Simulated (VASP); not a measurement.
Method: PBEsol GGA, VASP's PBE PAW potentials (set 64) (plane waves; VASP 6.6.1).

A VASP calculation is set up with these files.

### KPOINTS
```
Automatic mesh
0
Gamma
4 4 4
0 0 0
```

### INCAR
```
NELM  =  100
SYSTEM  =  TlBr
EDIFF  =  1E-6   # SCF stop (eV)
ENCUT  =  300   # plane-wave cut-off (eV)
GGA  =  PS
LREAL  =  .False.   # projection in real space or not
PREC  =  Accurate
LWAVE  =  .False.
SIGMA  =  0.01   # width (eV)
LMAXMIX  =  4
ISIF  =  2
LASPH  =  .True.   # aspherical one-centre terms
LCHARG  =  .False.
ALGO  =  Normal   # blocked Davidson
ISMEAR  =  -1
```

File POSCAR:
```
TlBr
1
    3.9900000000     0.0000000000     0.0000000000
    0.0000000000     3.9900000000     0.0000000000
    0.0000000000     0.0000000000     3.9900000000
Tl Br
1 1
Direct
 -0.0066520000  -0.0049210000   0.0089340000
  0.5066520000   0.5049210000   0.4910660000
```

POTCAR, in this order: Tl_d Br (PBE.64 set). Program: vasp_std.

Output of the run:

File OSZICAR:
```
       N       E                     dE             d eps       ncg     rms          rms(c)
DAV:   1     0.661005241026E+02    0.66101E+02   -0.74842E+03  1120   0.786E+02
DAV:   2    -0.386933100213E+01   -0.69970E+02   -0.67687E+02  1284   0.188E+02
DAV:   3    -0.624000166833E+01   -0.23707E+01   -0.23674E+01  1074   0.322E+01
DAV:   4    -0.625153443751E+01   -0.11533E-01   -0.11532E-01  1218   0.277E+00
DAV:   5    -0.625162989185E+01   -0.95454E-04   -0.95454E-04  1152   0.242E-01    0.283E+00
DAV:   6    -0.603043939033E+01    0.22119E+00   -0.38460E-01  1116   0.355E+00    0.162E+00
DAV:   7    -0.600691862457E+01    0.23521E-01   -0.12590E-01  1116   0.176E+00    0.848E-01
DAV:   8    -0.600660860101E+01    0.31002E-03   -0.15104E-02  1080   0.901E-01    0.147E-01
DAV:   9    -0.600639083962E+01    0.21776E-03   -0.13713E-03  1188   0.221E-01    0.678E-02
DAV:  10    -0.600647215260E+01   -0.81313E-04   -0.19820E-04  1092   0.800E-02    0.180E-02
DAV:  11    -0.600646678393E+01    0.53687E-05   -0.27616E-05  1104   0.369E-02    0.492E-03
DAV:  12    -0.600646730489E+01   -0.52095E-06   -0.21615E-06  1124   0.103E-02
   1 F= -.60064673E+01 E0= -.60064673E+01  d E =-.368932E-11
```

### OUTCAR
```
------------------------ aborting loop because EDIFF is reached ----------------------------------------
  FORCE on cell =-STRESS in cart. coord.  units (eV):
  Direction    XX          YY          ZZ          XY          YZ          ZX
  --------------------------------------------------------------------------------------
  Total       -0.5590612     -0.5604616     -0.5568149      0.0050163     -0.0068784     -0.0093146
  in kB      -14.1010429    -14.1363655    -14.0443862      0.1265235     -0.1734930     -0.2349390
  external PRESSURE =     -14.0939315 kB  Pullay stress =       0.0000000 kB
  volume of cell :       63.52
      direct lattice vectors                 reciprocal lattice vectors
     3.990000000  0.000000000  0.000000000     0.250626566  0.000000000  0.000000000
     0.000000000  3.990000000  0.000000000     0.000000000  0.250626566  0.000000000
     0.000000000  0.000000000  3.990000000     0.000000000  0.000000000  0.250626566
  FREE ENERGIE OF THE ION-ELECTRON SYSTEM (eV)
  ---------------------------------------------------
  free  energy   TOTEN  =        -6.0064673049 eV

  energy  without entropy=       -6.0064673049  energy(sigma->0) =       -6.00646730
```
(Selected blocks of OUTCAR.)

At this cut-off the stress carries a Pulay error, which pulls relaxed volumes low.

The structure is a typed TlBr crystal. The cell was not relaxed at this level, atoms are displaced from their ideal sites.
